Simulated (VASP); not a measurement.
A run of VASP 6.6.1 is set up as follows.

INCAR

```
SYSTEM = K2Li3F5
  ALGO = Normal
  EDIFF = 1E-7
  ENCUT = 520
  GGA = PE
  ISIF = 2
  ISMEAR = 0
  LASPH = .TRUE.
  LCHARG = .FALSE.
  LREAL = .FALSE.
  LWAVE = .FALSE.
  NBANDS = 42
  NELM = 100
  PREC = Accurate
  SIGMA = 0.03
```

Contents of KPOINTS:

```
k-points
0
G
  6 6 4
  0 0 0
```

The input POSCAR:

```
K2Li3F5
1.0
    5.7997040611     -1.6575237563     -0.0987240774
    5.7997040611      1.6575237563     -0.0987240774
   -3.2414806753      0.0000000000      6.9509589800
K Li F
2 3 5
Direct
    0.1919200320      0.1919200320      0.7391945329
    0.8080799680      0.8080799680      0.2608054671
    0.4471830385      0.4471830385      0.6953492125
    0.5528169615      0.5528169615      0.3046507875
    0.0000000000      0.0000000000      0.0000000000
    0.5941705015      0.5941705015      0.9283319716
    0.4058294985      0.4058294985      0.0716680284
    0.1289305197      0.1289305197      0.2905332059
    0.5000000000      0.5000000000      0.5000000000
    0.8710694803      0.8710694803      0.7094667941
```

Potentials or basis: VASP PAW PBE potentials, release 64 (K_sv, Li_sv, F).

Command:

```console
$ cat potpaw_PBE.64/K_sv/POTCAR potpaw_PBE.64/Li_sv/POTCAR potpaw_PBE.64/F/POTCAR > POTCAR
$ mpirun -np 1 vasp_std > vasp.out
```

Q: What does it give for the largest force?

A: 0.016 eV/Å.

Q: What does it give for the band gap on the k mesh?

A: 6.73 eV, direct.

Forces on the atoms (eV/Å):
```
K    0.003  0.000 -0.003
K   -0.003  0.000  0.003
Li  -0.014  0.000 -0.006
Li   0.014  0.000  0.006
Li   0.000  0.000  0.000
F   -0.009  0.000  0.014
F    0.009  0.000 -0.014
F   -0.003  0.000  0.002
F    0.000  0.000  0.000
F    0.003  0.000 -0.002
```

 A k mesh can miss the band edges.

Cost: the PBE single point behind this (10 atoms in its input) took 13 min on one MPI rank of Intel Xeon 8259CL. The host was shared with other jobs.
